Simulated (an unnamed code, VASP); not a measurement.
# GeS: VASP beside the unnamed code

Aim: how closely do two programs agree when they are given the same cell, functional and k mesh? The structure shown is the end of the unnamed-code relaxation below.

Method: plane waves, with VASP 6.6.1 beside it; PBE with D3(BJ), in the unnamed code.

### 1. The starting structure

The cell holds 12 atoms: 6 Ge and 6 S. Cell: a = 4.334 Å, b = 3.682 Å, c = 53.500 Å, α = 90.0°, β = 90.0°, γ = 90.0°. Vacuum lies along c.

### 2. The unnamed code: relaxation, PBE with D3(BJ)

The unnamed code runs on its default PAW (the set named soft_2) files.

This run makes the geometry at which the two programs are then compared.

input.yaml

```yaml
crystal:
  lattice:
    - [4.3, 0.0, 0.0]
    - [0.0, 3.64, 0.0]
    - [0.0, 0.0, 53.5]
  atoms:
    - { symbol: Ge, position: [0.128, 0.25, 0.3770998131] }
    - { symbol: Ge, position: [0.628, 0.75, 0.4271992523] }
    - { symbol: S, position: [0.498, 0.75, 0.3827751402] }
    - { symbol: S, position: [0.998, 0.25, 0.4215239252] }
    - { symbol: Ge, position: [0.872, 0.75, 0.5250497196] }
    - { symbol: Ge, position: [0.372, 0.25, 0.4749502804] }
    - { symbol: S, position: [0.502, 0.25, 0.5193743925] }
    - { symbol: S, position: [0.002, 0.75, 0.4806256075] }
    - { symbol: Ge, position: [0.128, 0.25, 0.5728007477] }
    - { symbol: Ge, position: [0.628, 0.75, 0.6229001869] }
    - { symbol: S, position: [0.498, 0.75, 0.5784760748] }
    - { symbol: S, position: [0.998, 0.25, 0.6172248598] }
  periodic: [true, true, false]
kpoints:
  mp_grid: { grid: [6, 6, 1] }
hamiltonian:
  xc: pbe
  dispersion: d3bj
scf:
  occupations: { method: fermi_dirac, width: 0.02 }
relax:
  f_tol: 0.01
  max_steps: 100
  cell: {}
```

Command:

```sh
dft run input.yaml --threads 3 --pin off --max-ram 92160MiB --backend cuda --events-out ev --progress --plain --runs-dir out --devices 1 --max-vram 13GiB
```

Numbers of over 12 decimals in the logs are rounded to 6 here.

Output:

```text
GPUs: using 1 of 1 available (devices: 1).
Engine: dft, x86_64-unknown-linux-gnu
Pseudopotentials: kind: paw
Pseudopotential: Ge, paw, valence charge 14, recommended cutoff 420 eV (normal), Ge.paw
Pseudopotential: S, paw, valence charge 6, recommended cutoff 420 eV (normal), S.paw
Functional definition: PBE
  parameter kappa = 0.804
  parameter beta = 0.066725
  exchange = pbe_x(kappa = kappa, mu = beta*pi^2/3)
  correlation = pbe_c(beta = beta)
device memory: the entry about to start is reckoned to put 6.1 GiB on a device that reports 65.9 GiB free (of which the cap on the GPU budget leaves the run 13.0 GiB)
GPU FFT provider: cuFFT
GPU libraries: cuBLAS 13.8.2, cuFFT 12.4.0, cuSOLVER 12.3.4
Crystal: 12 atoms, lattice volume = 837.382 Å³
Basis set: ecut = 420 eV, 16373 PW (Γ), exchange–correlation on 60×50×720 points (8 copies of the dense FFT grid, shifted against one another)
Bands: 72, of which v1, the nominal top of the filled ones, is band 60 counted from 1 (59 counted from 0)
Symmetry: 4 space group operations
Space group: Pmn21 (ITA 31), of the structure as read, at distance tolerance 9.4e-5 Å
k-points: 16 of 36 (time reversal used)
Non-local potential: Ge, projectors of the file, l = 0: 2, l = 1: 2, l = 2: 3, l = 3: 1
Non-local potential: S, projectors of the file, l = 0: 2, l = 1: 2, l = 2: 2
PAW form: soft (Blöchl's): semilocal exchange-correlation on the pseudo side does not see the compensation charge
PAW one-centre angular grid: Ge, 590 points (default); XC on 64 Gauss nodes
PAW one-centre angular grid: S, 110 points (default); XC on 64 Gauss nodes
Initial density: superposition of atomic densities (neutral atoms: chi_scale 0, normalization atom), corrected by the library's trained network
Initial wavefunctions: pseudopotential atomic-orbital guess
GPU buffer pool allocated for 270000 grid points (all kernels)
GPU transforms: local potential and band sums: pruned to the plane-wave sphere, on 30×25×360
Functional: x = pbe(κ = 0.804, μ = 0.219515), c = pbe(β = 0.066725)
SCF iter   1: F=—  HF=-31188.767416 eV  |F-HF|=—  |Δ(HF+E_count)|=         —  Δρ=1.19e-3  dr2=5.34e-2  ethr=1.77e-3  ⟨swp⟩=9.4  Hψ=5331  notcnv=0  defer=5
preconditioner: auto → Resta (q_TF=auto, 1.974 Å⁻¹)  ε∞=1.6  [insulator: Δε(μ)=1.209 eV  Ē_g=18.155 eV  σ=0.020 eV  W_gap=1.00  n_scr=112 (ndim 8)  ℏωp=14.1 eV  f_vac=0.686  D(μ)=0.00/eV (n_scr^D=0)  ε∞_Penn≈1.6  vacuum switching on, ρ_ref=2.4e-2 e/Å³]
SCF iter   2: F=—  HF=-31188.770028 eV  |F-HF|=—  |Δ(HF+E_count)|=   2.61e-3  Δρ=1.10e-3  dr2=1.62e-1  ethr=4.45e-5  ⟨swp⟩=5.5  Hψ=3238  notcnv=0  defer=89
SCF iter   3: F=—  HF=-31188.754056 eV  |F-HF|=—  |Δ(HF+E_count)|=   1.60e-2  Δρ=3.93e-4  dr2=6.27e-3  ethr=4.45e-5  ⟨swp⟩=4.1  Hψ=1567  notcnv=0  defer=89
SCF iter   4: F=—  HF=-31188.753957 eV  |F-HF|=—  |Δ(HF+E_count)|=   9.93e-5  Δρ=1.73e-4  dr2=2.11e-4  ethr=5.22e-6  ⟨swp⟩=2.2  Hψ=1499  notcnv=0  defer=89
SCF iter   5: F=—  HF=-31188.754204 eV  |F-HF|=—  |Δ(HF+E_count)|=   2.47e-4  Δρ=5.81e-5  dr2=2.49e-5  ethr=1.76e-7  ⟨swp⟩=3.2  Hψ=1963  notcnv=0  defer=87
SCF iter   6: F=—  HF=-31188.754671 eV  |F-HF|=—  |Δ(HF+E_count)|=   4.66e-4  Δρ=1.62e-5  dr2=6.64e-6  ethr=2.08e-8  ⟨swp⟩=3.2  Hψ=2358  notcnv=0  defer=87
SCF iter   7: F=—  HF=-31188.754670 eV  |F-HF|=—  |Δ(HF+E_count)|=   5.50e-7  Δρ=6.05e-6  dr2=6.48e-7  ethr=5.53e-9  ⟨swp⟩=2.8  Hψ=1732  notcnv=0  defer=87
SCF iter   8: F=-31188.754670 eV  HF=-31188.754670 eV  |F-HF|=4.57e-8  |Δ(HF+E_count)|=   2.09e-7  Δρ=3.09e-6  dr2=9.32e-8  ethr=8.33e-11  ⟨swp⟩=6.2  Hψ=4788  notcnv=0
[...]
SCF 7 converged in 9 iterations: F = -31188.821487 eV  dr2 = 5.69e-12
relax step   7: F+E_penalty+E_count = -31188.82148725 eV  Δ(F+E_penalty+E_count) = -5.562e-4 eV  max|allowed force component| = 1.537e-3 eV/Å  Δτ_max = 0.0000 Å  P = +0.011 N/m  Ω = 853.744 Å³  fix = [c, alpha, beta]  reactions: c +0.000 N/m  stress off target by 2.76e-2 N/m on what of the cell is left free  SCF on the basis re-selected at this cell (its energy is not comparable with the rows above)  (9 SCF iters)
basis re-selected at this cell: Δ(F+E_penalty+E_count) = -5.562e-4 eV, ΔP = +0.001 N/m vs the last step (what re-selecting the basis moved, of the pressure what is left beyond the Pulay correction that the steps carried, after the strain that the cell walked since its last selection, with what the two solves' SCF thresholds leave and, on support functions, any second-order correction that the steps lacked; it is no m [...]
dispersion: the relaxed geometry stands within reach of a switch of an atom's C6, across which e_disp changes (each atom's share, over what another start of this relaxation can change, by strains that relax.cell.fix and crystal.periodic leave, which move a neighbour at the mean distance by 0.05 Å at the most, and each atom moved with its periodic images by 0.025 Å at the most, and none along a coordinate that relax.constraints holds: site 1 (Ge), some 0.03 eV, crossed with nearer neighbours; site 4 (Ge), some 0.03 eV, crossed with nearer neighbours; site 5 (Ge), some 0.03 eV, crossed with nearer neighbours; [rest of the remark cut]
SCF converged after 9 iterations
Free energy (F): -31188.821487 eV
Harris-Foulkes:  -31188.821487 eV  (|F-HF|=3.20e-9)
Internal energy: -31188.821487 eV  (E = F + TS)
E sigma→0 (E₀):  -31188.821487 eV
Fermi energy:    -4.222108 eV
--- Per-component energies (eV) ---
  E_band       = -2378.613261
  E_kinetic    = 1293.150752
  E_local      = -679909.895307  (includes V_loc(G=0)·N_el)
  E_nonlocal   = 2656.941824
  E_hartree    = 338169.781585
  E_xc         = -1032.277484
  E_vxc        = -905.626427  (∫ρ·V_xc dr)
  E_paw        = -15691.507626  (= ΣΔE_a)
  E_vpaw       = -1852.749953  (= ΣTr[D̂ρ^β])
  E_aug_tail   = 0.001931  (compensation charges beyond the density's cutoff)
  E_ewald      = 323328.456020
  E_disp       = -3.473181  (pairwise vdW)
  E_smearing   = -0.000000  (= −TS)
  E_closure    = -0.000000  (closes the sum)
  Σ components = -31188.821487   (vs F -31188.821487, Δ=0.00e0)
--- Forces (eV/Å), atoms counted from 1 ---
  atom   1  Ge    -0.00003084    -0.00000000    -0.00143845
  atom   2  Ge    -0.00153736    -0.00000000     0.00031754
  atom   3  S      0.00091036    -0.00000000    -0.00057063
  atom   4  S      0.00049727     0.00000000     0.00143101
  atom   5  Ge     0.00054182     0.00000000     0.00102498
  atom   6  Ge     0.00054182     0.00000000    -0.00102498
  atom   7  S     -0.00038096     0.00000000     0.00003394
  atom   8  S     -0.00038096     0.00000000    -0.00003394
  atom   9  Ge    -0.00153736    -0.00000000    -0.00031754
  atom  10  Ge    -0.00003084    -0.00000000     0.00143845
  atom  11  S      0.00049727     0.00000000    -0.00143101
  atom  12  S      0.00091036    -0.00000000     0.00057063
  max |Σ_I F_I| component: 5.93e-7 eV/Å
--- 2D stress c σ (N/m, compression-positive) ---
       -0.004941       0.000000      -0.000000
        0.000000       0.027627       0.000000
       -0.000000       0.000000       0.000000
  P = ½ c Tr σ = 0.0113 N/m
--- Band table (eV; the first three rows and the last of 16) ---
  k-point 0: bands = [... 56 lower, -6.2191, -5.4449, -5.1350, -4.9429, -3.5077, -2.7318, -2.2477, -2.1865, ... 8 higher]
  k-point 1: bands = [... 56 lower, -5.8649, -5.4158, -5.1740, -5.1163, -3.3072, -2.6606, -2.2164, -2.1884, ... 8 higher]
  k-point 2: bands = [... 56 lower, -5.7968, -5.7524, -5.6061, -5.5091, -3.4724, -3.2779, -3.0746, -2.7467, ... 8 higher]
  k-point 15: bands = [... 56 lower, -6.2761, -6.2761, -6.1229, -6.1229, -1.7818, -1.7818, -1.6770, -1.6770, ... 8 higher]
  ° read free of the cell's end (the report's vacuum.weakly_bound_levels)
--- Relaxed structure (6 steps of the walk, 6 accepted, 1 SCFs on fresh bases) ---
  F+E_penalty+E_count = -31188.82148725 eV   max|allowed force component| = 1.537e-3 eV/Å   (the final SCF, on the basis selected at the relaxed cell)
  cell:  # Å, volume = 853.7441 Å³
    - [4.333897, -4.64229324126684e-18, 0]
    - [-3.929755208886349e-18, 3.682098, 0]
    - [0, 0, 53.5]
  atoms:
    - { symbol: Ge, position: [0.125252, 0.250000, 0.376160] }
    - { symbol: Ge, position: [0.628717, 0.750000, 0.425010] }
    - { symbol: S, position: [0.501187, 0.750000, 0.380440] }
    - { symbol: S, position: [1.004109, 0.250000, 0.420308] }
    - { symbol: Ge, position: [0.869157, 0.750000, 0.524963] }
    - { symbol: Ge, position: [0.369157, 0.250000, 0.475037] }
    - { symbol: S, position: [0.497578, 0.250000, 0.519821] }
    - { symbol: S, position: [-0.00242215, 0.750000, 0.480179] }
    - { symbol: Ge, position: [0.128717, 0.250000, 0.574990] }
    - { symbol: Ge, position: [0.625252, 0.750000, 0.623840] }
    - { symbol: S, position: [0.504109, 0.750000, 0.579692] }
    - { symbol: S, position: [1.001187, 0.250000, 0.619560] }
```

Wall time 48 s (1 × NVIDIA H100 80GB HBM3 (shared by up to 6 runs) with 3 threads of AMD EPYC 7R13 (Zen 3), shared host); peak memory 1.1 GiB.

Reading the cycles: dr2 is the Hartree energy of the density residual (eV), the measure of convergence; HF is the Harris–Foulkes estimate of the energy, which meets the free energy F at convergence.

(Continued in part 2 of 2.)

[Lines on the potential files, build, host, timing and source positions are cut from VASP's logs without a mark.]

[Logs are printed without paths, hosts, clocks, repeated set-up lines and the standing remarks that a program may print on its own settings, such as how far it seeks lower states.]

[Hosts, paths, dates, database ids (printed as entryN), source tags and the programs' standing remarks are cut or masked in the printed files.]

[VASP runs that did not converge can be left out without a line of their own.]
